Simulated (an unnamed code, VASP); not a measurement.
# Cross-check of Sn2C between VASP and the unnamed code, part 2 of 2

Aim: how closely do two programs agree when they are given the same cell, functional and k mesh? The cell is generated by rule, not measured, and may not be a known phase. The cell is taken from a series of runs on this material, whose earlier steps may have relaxed, scaled, displaced or heated it; both programs get it as it stands.

VASP 6.6.1 and the unnamed code.

So far: The starting structure; VASP: zone-centre phonons, PBEsol.

The structure was built from a prototype and need not be the compound's stable phase.

## Step 3: unnamed code: zone-centre phonons, PBEsol

Level of this step: the unnamed code beside VASP: Kohn-Sham DFT, plane waves, PBEsol (unnamed code).

The unnamed code runs on its default PAW (the set named soft_2) files.

The same cell, functional, mesh and smearing now go to the unnamed code, which takes its cutoff from its data sets.

Input file input.yaml:

```yaml
crystal:
  lattice:
    - [5.0213021337, 0.0, 0.0]
    - [0.0, 5.0213021337, 0.0]
    - [0.0, 0.0, 5.0213021337]
  atoms:
    - { symbol: C, position: [0.0, 0.0, 0.0] }
    - { symbol: C, position: [0.5, 0.5, 0.5] }
    - { symbol: Sn, position: [0.25, 0.25, 0.25] }
    - { symbol: Sn, position: [0.75, 0.75, 0.25] }
    - { symbol: Sn, position: [0.75, 0.25, 0.75] }
    - { symbol: Sn, position: [0.25, 0.75, 0.75] }
kpoints:
  mp_grid: { grid: [8, 8, 8] }
hamiltonian:
  xc: pbesol
scf:
  occupations: { method: methfessel_paxton, width: 0.2 }
output:
  eigenvalues: true
phonons:
  method: dfpt
  qmesh: [2, 2, 2]
  temperatures: { t_max: 1000, t_step: 50 }
  qpath:
    path:
      - [[0.0, 0.0, 0.0], [0.0, 0.5, 0.0], [0.5, 0.5, 0.0], [0.0, 0.0, 0.0], [0.5, 0.5, 0.5], [0.0, 0.5, 0.0]]
      - [[0.5, 0.5, 0.5], [0.5, 0.5, 0.0]]
    npoints: 10
```

The run is started by

```sh
> dft run input.yaml --threads 8 --pin off --max-ram 14336MiB --backend cpu --events-out ev --progress --plain --runs-dir out
```

Numbers of over 12 decimals in the logs are rounded to 6 here.

Log:

```text
Warning: phonons: the dynamical matrix that this run interpolates holds no multipole term above the dipole-dipole one, and a site of this crystal is no centre of inversion, so its interpolated transverse optical and acoustic branches and sound speeds can stay off near Gamma, and the density of states and the thermodynamics with them. What a run solves at a wave vector of phonons.qpoints, Gamma apart, where the deck admits one, is free of this, and under fd what a larger phonons.supercell samples
Engine: dft, aarch64-unknown-linux-gnu
Pseudopotentials: kind: paw
Pseudopotential: C, paw, valence charge 4, recommended cutoff 420 eV (normal), C.paw
Pseudopotential: Sn, paw, valence charge 14, recommended cutoff 420 eV (normal), Sn.paw
Functional definition: PBEsol
  exchange = pbesol_x
  correlation = pbesol_c
Crystal: 6 atoms, lattice volume = 126.604 Å³
Basis set: ecut = 420 eV, 2517 PW (Γ), exchange–correlation on 72×72×72 points (8 copies of the dense FFT grid, shifted against one another)
Bands: 39, of which v1, the nominal top of the filled ones, is band 32 counted from 1 (31 counted from 0)
Symmetry: 48 space group operations
k-points: 35 of 512
Non-local potential: C, projectors of the file, l = 0: 2, l = 1: 2, l = 2: 1
Non-local potential: Sn, projectors of the file, l = 0: 2, l = 1: 2, l = 2: 2, l = 3: 2
PAW form: soft (Blöchl's): semilocal exchange-correlation on the pseudo side does not see the compensation charge
PAW frozen core: C, regenerated for the run's functional, and the local potential with it (the file was generated under x = pbe(κ = 0.804, μ = 0.219515), c = pbe(β = 0.066725))
PAW frozen core: Sn, regenerated for the run's functional, and the local potential with it (the file was generated under x = pbe(κ = 0.804, μ = 0.219515), c = pbe(β = 0.066725))
PAW one-centre angular grid: C, 110 points (default); XC on 64 Gauss nodes
PAW one-centre angular grid: Sn, 590 points (default); XC on 64 Gauss nodes
Initial density: superposition of atomic densities (neutral atoms: chi_scale 0, normalization atom), corrected by the library's trained network
Initial wavefunctions: pseudopotential atomic-orbital guess
Functional: x = pbesol(κ = 0.804, μ = 0.123457), c = pbesol(β = 0.046)
SCF iter   1: F=—  HF=-24285.407835 eV  |F-HF|=—  |Δ(HF+E_count)|=         —  Δρ=1.37e-2  dr2=3.81e-1  ethr=1.77e-3  ⟨swp⟩=7.8  Hψ=5931  notcnv=0
preconditioner: auto → Kerker (q_TF=auto, 2.435 Å⁻¹)  [metal: Δε(μ)=0.008 eV  Ē_g=17.796 eV  σ=0.200 eV  W_gap=0.03  n_scr=26 (ndim 8)  ℏωp=26.4 eV  f_vac=0.000  D(μ)=3.84/eV (n_scr^D=26)]
SCF iter   2: F=—  HF=-24285.338182 eV  |F-HF|=—  |Δ(HF+E_count)|=   6.97e-2  S|Δr|=    0.00e0  Δρ=6.18e-3  dr2=8.65e-2  ethr=5.96e-4  ⟨swp⟩=1.2  Hψ=1658  notcnv=0  defer=2
SCF iter   3: F=—  HF=-24285.319696 eV  |F-HF|=—  |Δ(HF+E_count)|=   1.85e-2  S|Δr|=    0.00e0  Δρ=1.11e-3  dr2=1.52e-3  ethr=1.35e-4  ⟨swp⟩=2.0  Hψ=1683  notcnv=0  defer=2
SCF iter   4: F=—  HF=-24285.319567 eV  |F-HF|=—  |Δ(HF+E_count)|=   1.29e-4  S|Δr|=    0.00e0  Δρ=2.24e-4  dr2=5.96e-5  ethr=2.38e-6  ⟨swp⟩=2.0  Hψ=1728  notcnv=0  defer=2
SCF iter   5: F=—  HF=-24285.319562 eV  |F-HF|=—  |Δ(HF+E_count)|=   4.61e-6  S|Δr|=    0.00e0  Δρ=6.81e-5  dr2=6.63e-6  ethr=9.31e-8  ⟨swp⟩=2.1  Hψ=2411  notcnv=0  defer=2
SCF iter   6: F=—  HF=-24285.319559 eV  |F-HF|=—  |Δ(HF+E_count)|=   3.01e-6  S|Δr|=    0.00e0  Δρ=1.75e-5  dr2=5.51e-7  ethr=1.04e-8  ⟨swp⟩=3.0  Hψ=2549  notcnv=0  defer=2
SCF iter   7: F=—  HF=-24285.319558 eV  |F-HF|=—  |Δ(HF+E_count)|=   1.32e-6  S|Δr|=    0.00e0  Δρ=3.70e-6  dr2=2.21e-8  ethr=8.60e-10  ⟨swp⟩=2.4  Hψ=2366  notcnv=0  defer=5
SCF iter   8: F=—  HF=-24285.319558 eV  |F-HF|=—  |Δ(HF+E_count)|=   4.42e-9  S|Δr|=    0.00e0  Δρ=8.02e-7  dr2=1.19e-9  ethr=3.46e-11  ⟨swp⟩=2.7  Hψ=2170  notcnv=0  defer=5
SCF iter   9: F=—  HF=-24285.319558 eV  |F-HF|=—  |Δ(HF+E_count)|=  1.46e-11  S|Δr|=    0.00e0  Δρ=2.20e-7  dr2=7.63e-11  ethr=1.87e-12  ⟨swp⟩=2.2  Hψ=1619  notcnv=0  defer=5
SCF iter  10: F=-24285.319558 eV  HF=-24285.319558 eV  |F-HF|=2.91e-11  |Δ(HF+E_count)|=  1.46e-11  S|Δr|=    0.00e0  Δρ=3.58e-8  dr2=1.43e-12  ethr=1.00e-12  ⟨swp⟩=11.4  Hψ=6574  notcnv=0
SCF 1 converged in 10 iterations: F = -24285.319558 eV  dr2 = 1.43e-12
  greatest PAW one-centre occupation: 0.992 electrons in one spin orbital (limit 2), on the Sn atom at site 2 (counted from 0), in its partial waves of l = 2
Initial density: read from a saved state, or passed on in memory by an earlier SCF of this step, an earlier step, the calling program or the single point that the run made first
iter 1 solved again at ethr=2.28e-7 eV; its pass at ethr=3.10e-3 eV (dr2=1.46e-4 eV) is discarded
SCF iter   1: F=—  HF=-24285.319558 eV  |F-HF|=—  |Δ(HF+E_count)|=         —  Δρ=6.12e-7  dr2=3.66e-10  ethr=2.28e-7  ⟨swp⟩=3.3  Hψ=9338  notcnv=0
eigensolver tolerance schedule: the retry pair's looser diagonalisation over-reported the residual by 398455.61 of it (diagonalisation noise at an unbounded share of the residual, at the tolerance the schedule requests for it); recorded, not acted on — ethr = c·dr2/N_el stays at c = 1.0e-1
preconditioner: auto → Kerker (q_TF=auto, 2.435 Å⁻¹)  [metal: Δε(μ)=0.029 eV  Ē_g=17.817 eV  σ=0.200 eV  W_gap=0.12  n_scr=26 (ndim 8)  ℏωp=26.4 eV  f_vac=0.000  D(μ)=3.69/eV (n_scr^D=26)]
SCF iter   2: F=—  HF=-24285.319558 eV  |F-HF|=—  |Δ(HF+E_count)|=   3.08e-7  S|Δr|=    0.00e0  Δρ=3.24e-7  dr2=9.77e-11  ethr=1.00e-12  ⟨swp⟩=4.5  Hψ=4030  notcnv=0
SCF iter   3: F=—  HF=-24285.319558 eV  |F-HF|=—  |Δ(HF+E_count)|=  2.91e-11  S|Δr|=    0.00e0  Δρ=2.04e-7  dr2=3.82e-11  ethr=1.00e-12  ⟨swp⟩=1.0  Hψ=1365  notcnv=0
SCF iter   4: F=—  HF=-24285.319558 eV  |F-HF|=—  |Δ(HF+E_count)|=  1.46e-11  S|Δr|=    0.00e0  Δρ=1.13e-7  dr2=1.22e-11  ethr=1.00e-12  ⟨swp⟩=1.0  Hψ=1365  notcnv=0
SCF iter   5: F=-24285.319558 eV  HF=-24285.319558 eV  |F-HF|=1.46e-11  |Δ(HF+E_count)|=  7.28e-12  S|Δr|=    0.00e0  Δρ=5.92e-8  dr2=3.58e-12  ethr=1.00e-12  ⟨swp⟩=4.9  Hψ=3525  notcnv=0
SCF 2 converged in 5 iterations: F = -24285.319558 eV  dr2 = 3.58e-12
  greatest PAW one-centre occupation: 0.992 electrons in one spin orbital (limit 2), on the Sn atom at site 4 (counted from 0), in its partial waves of l = 2
phonons: the bands overlap, so this run is a metal and interpolates without the dipole-dipole term. If the crystal is really an insulator or semiconductor, its LO-TO splitting is missing
NSCF: frozen V_eff on 35 k-points
NSCF: frozen V_eff on 150 k-points
DFPT response loops at q = (0, 0, 0) (fractional): preconditioner auto → Kerker (q_TF=auto, 2.435 Å⁻¹) (partly filled bands, converged f_vac=0.000); β = 1.00, the filter's whole step (`scf.mixing.beta` (0.50) is not read by the response loops under this deck's `scf.mixing.preconditioner`; to damp them name `kerker` or `kerker_dos`, under which they read `scf.mixing.beta`, and type it under 1.00, their step now; both keys bind the ground state too); Broyden in place of MSR1
NSCF: frozen V_eff on 520 k-points
DFPT response loops at q = (0, 0, -0.5) (fractional): mixed as the last ones told, above
NSCF: frozen V_eff on 520 k-points
DFPT response loops at q = (0, -0.5, -0.5) (fractional): mixed as the last ones told, above
NSCF: frozen V_eff on 300 k-points
DFPT response loops at q = (-0.5, -0.5, -0.5) (fractional): mixed as the last ones told, above
SCF converged after 10 iterations
Stability not checked: this state was not tested for a lower state beside it, because cold or Methfessel-Paxton smearing, or corrected tetrahedra, fill the levels in a way that the test cannot read (fill_not_monotonic; see scf.lower_state_search)
Free energy (F): -24285.319558 eV
Harris-Foulkes:  -24285.319558 eV  (|F-HF|=2.91e-11)
Internal energy: -24285.310566 eV  (E = F + TS)
E sigma→0 (E₀):  -24285.317310 eV
Entropy (-TS):   -0.008992 eV (-1.499 meV/atom)
Fermi energy:    10.063991 eV
--- Per-component energies (eV) ---
  E_band       = -346.265167
  E_kinetic    = 916.861366
  E_local      = -3736.029832  (includes V_loc(G=0)·N_el)
  E_nonlocal   = -64.261895
  E_hartree    = 2239.342464
  E_xc         = -1607.644849
  E_vxc        = -500.688789  (∫ρ·V_xc dr)
  E_paw        = -16456.170256  (= ΣΔE_a)
  E_vpaw       = -1440.830929  (= ΣTr[D̂ρ^β])
  E_aug_tail   = 0.000007  (compensation charges beyond the density's cutoff)
  E_ewald      = -5578.589130
  E_core_change = 1.181560  (= ΣΔE_core)
  E_smearing   = -0.008992  (= −TS)
  E_closure    = 0.000000  (closes the sum)
  Σ components = -24285.319558   (vs F -24285.319558, Δ=0.00e0)
--- Band table (eV; the first three rows and the last of 35) ---
  k-point 0: bands = [... 28 lower, 6.0869, 6.8092, 6.8092, 11.7989, 11.7989, 11.7989, 12.1481, 12.1481, ... 3 higher]
  k-point 1: bands = [... 28 lower, 6.9147, 7.0208, 7.2341, 11.2818, 11.2818, 11.2874, 12.0022, 12.5010, ... 3 higher]
  k-point 2: bands = [... 28 lower, 7.2285, 7.9962, 8.2670, 10.3065, 10.8279, 10.8279, 11.5667, 12.3184, ... 3 higher]
  k-point 34: bands = [... 28 lower, 9.6042, 9.6042, 9.6042, 10.1781, 11.2975, 11.2975, 11.2975, 14.1122, ... 3 higher]
--- Phonons (Γ-DFPT): 2 representative perturbations + reference (Σ response iterations 6) ---
  ASR residual: 3.875e-6 → 0.000e0 eV/Å²; symmetrization residual: 4.923e-7 eV/Å²
  ASR residual per site (eV/Å²): 3.88e-6 3.88e-6 3.72e-6 3.72e-6 3.72e-6 3.72e-6
  Γ frequencies (cm⁻¹): -92.19 -92.19 -92.19 -77.79 -77.79 0.00 0.00 0.00 20.73 20.73 20.73 219.74 361.87 361.87 361.87 501.71 501.71 501.71
--- Phonons (arbitrary-q DFPT): 4 irreducible q on the 2×2×2 mesh ---
  q = [0.0000, 0.0000, 0.0000] (star 1, of the zone-centre solve; hermiticity 1.31e-7, symmetrization 1.62e-12): -92.19 -92.19 -92.19 -77.79 -77.79 -0.00 -0.00 0.00 20.73 20.73 20.73 219.74 361.87 361.87 361.87 501.71 501.71 501.71
  q = [0.0000, 0.0000, -0.5000] (star 3, 4 solved perturbations in 610 linear systems a pass and spin channel, the states on 260 of 512 k-point pairs; hermiticity 1.53e-7, symmetrization 1.18e-12): -92.74 -92.74 -74.21 -74.21 -73.91 -73.91 -31.67 -31.67 65.15 65.15 153.56 153.56 330.62 330.62 427.98 427.98 531.58 531.58
  q = [0.0000, -0.5000, -0.5000] (star 3, 4 solved perturbations in 610 linear systems a pass and spin channel, the states on 260 of 512 k-point pairs; hermiticity 2.33e-7, symmetrization 1.11e-12): -184.27 -184.27 -81.47 -81.47 -58.22 -58.22 -53.72 -53.72 64.47 64.47 136.29 136.29 203.43 203.43 440.98 440.98 512.18 512.18
  q = [-0.5000, -0.5000, -0.5000] (star 1, 2 solved perturbations in 225 linear systems a pass and spin channel, the states on 150 of 512 k-point pairs; hermiticity 1.64e-7, symmetrization 5.42e-12): -137.89 -137.89 -137.89 -81.80 -81.80 -81.80 -33.73 -33.73 66.09 66.09 66.09 221.36 378.46 378.46 378.46 496.16 496.16 496.16
  sum rule: each row above includes the acoustic sum rule's correction from the zone centre's row sums; it moved no ω² by more than (0.30 cm⁻¹)²
  mesh force constants: q→R imaginary residual 3.46e-17; ASR residual 3.875e-6 → 0.000e0 eV/Å²; symmetrization residual 6.217e-15 eV/Å²
  interpolated dispersion: 62 rows × 18 modes
  density of states and harmonic sums: on the 12×12×12 q-mesh, interpolated from the force constants of a 2×2×2 supercell (no non-analytic term)
  largest difference from the sums on the solved wave vectors: F 3.30e-2 eV, S 3.44e-5 and C_V 8.36e-6 eV/K
  zero-point energy: 0.180098 eV/cell   skipped modes (ω ≤ 0): 669, of them read as no rigid motion or as one in doubt: 666 (7.984e0 modes/cell left out, lowest -184.27 cm⁻¹)   left out of the sums: 4.44e-1 of the cell's modes: C_V's classical limit lies that fraction below 3 k_B per atom; for a crystal, a wire or a layer, F and S can be off by more, and a phonons.interpolated_qmesh denser along its periods is the remedy for the sampling
```

Run time: 2.1 min. Hardware: 8 threads of Arm Neoverse V2, shared host; peak memory 3.4 GiB.

Reading the cycles: dr2 is the Hartree energy of the density residual (eV), the measure of convergence; HF is the Harris–Foulkes estimate of the energy, which meets the free energy F at convergence.

## Step 4: Comparison

Known differences besides the potentials themselves: VASP's run holds the zone centre alone; the cutoff is 420 eV in the unnamed code and 600 eV in VASP; the unnamed code makes its cores anew for this functional, VASP keeps those of its PBE data sets. Total energies have different zeros and are not compared.

Compared:

```
                                                   quantity  unnamed  VASP  difference
optical mode 1 to 3 (imaginary, printed as negative) (cm⁻¹)   -92.2  -91.6        -0.6
optical mode 4 to 5 (imaginary, printed as negative) (cm⁻¹)   -77.8  -69.2        -8.6
                                 optical mode 6 to 8 (cm⁻¹)    20.7   21.5        -0.7
                                      optical mode 9 (cm⁻¹)   219.7  219.7     +0.01 %
                               optical mode 10 to 12 (cm⁻¹)   361.9  358.8     +0.84 %
                               optical mode 13 to 15 (cm⁻¹)   501.7  499.3     +0.49 %
```

Modes are paired by rising frequency, not by their patterns, so a pair may set unlike modes beside each other; they are those without the splitting of longitudinal modes.

## Step 5: Outcome

```
r.m.s. difference of the optical zone-centre modes, each program's sorted by frequency (zone-centre phonons, PBEsol) : 3.6 cm⁻¹
difference in optical mode 10 to 12 (zone-centre phonons, PBEsol)                                                    : +0.8 %
```

**Reading.** The r.m.s. difference of the optical zone-centre modes, each program's sorted by frequency is 3.6 cm⁻¹ (zone-centre phonons, PBEsol). Among the rows given in per cent, the largest difference of the zone-centre phonons, PBEsol pair is in optical mode 10 to 12, +0.8 %. What causes the difference of the zone-centre phonons, PBEsol pair stays open here. Such differences can come from data sets, numerical settings and the points named under the comparisons, not from the functional's error against experiment.

[Lines on the potential files, build, host, timing and source positions are cut from VASP's logs without a mark.]

[Logs are printed without paths, hosts, clocks, repeated set-up lines and the standing remarks that a program may print on its own settings, such as how far it seeks lower states.]

[Hosts, paths, dates, database ids (printed as entryN), source tags and the programs' standing remarks are cut or masked in the printed files.]

[VASP runs that did not converge can be left out without a line of their own.]
